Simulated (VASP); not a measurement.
VASP runs on Ag (fcc) share one base input (PBE GGA, plane waves, VASP's PBE PAW potentials (set 64)) and change the settings named in each case.

INCAR:
```
ALGO = Normal
EDIFF = 1E-6
ENCUT = 400
GGA = PE
ISIF = 2
ISMEAR = 1
LASPH = .TRUE.
LCHARG = .FALSE.
LMAXMIX = 4
LREAL = .FALSE.
LWAVE = .FALSE.
NELM = 100
PREC = Accurate
SIGMA = 0.1
SYSTEM = Ag
```

**KPOINTS**
```
Automatic mesh
0
Gamma
 14 14 14
```

File POSCAR:
```
Ag
1
    0.0000000000     1.9867440000     2.0858840000
    2.0617260000     0.0000000000     2.0858840000
    2.0617260000     1.9867440000     0.0000000000
Ag
1
Direct
  0.0000000000   0.0000000000   0.0000000000
```

POTCAR, in this order: Ag (PBE.64 set). Program: vasp_std.

| change | pressure (GPa) | electronic steps |
|---|---|---|
| base run | 4.01 | 11 |
| AMIX = 0.05, BMIX = 3.0, IMIX = 1 (not converged) | 2.90 | 100 |
| AMIX = 0.05, BMIX = 0.0001, IMIX = 1 | 4.56 | 75 |
| AMIX = 0.05, BMIX = 0.0001, IMIX = 4 | 4.00 | 13 |
| AMIX = 0.6, BMIX = 0.0001, IMIX = 4 | 4.01 | 11 |
| AMIX = 0.05, BMIX = 1.0, IMIX = 1 | 4.32 | 82 |

Left out are runs that ran out of time, are held back, or changed the cell or the kind of run, fixed moments of cells without a moment, rows past the twelfth, gaps on odd meshes, pressures of charged cells and columns that move by less than the noise.

The compound is Ag in the fcc structure. The cell was not relaxed at this level, it is distorted from the ideal structure. Mixing settings change only the path to self-consistency, not the converged pressure. With IMIX = 1 and AMIX = 0.05 the density moves so slowly that the energy change can fall below EDIFF before the density has settled, so the pressures of 4.56 and 4.32 GPa are convergence errors, not properties of the crystal.
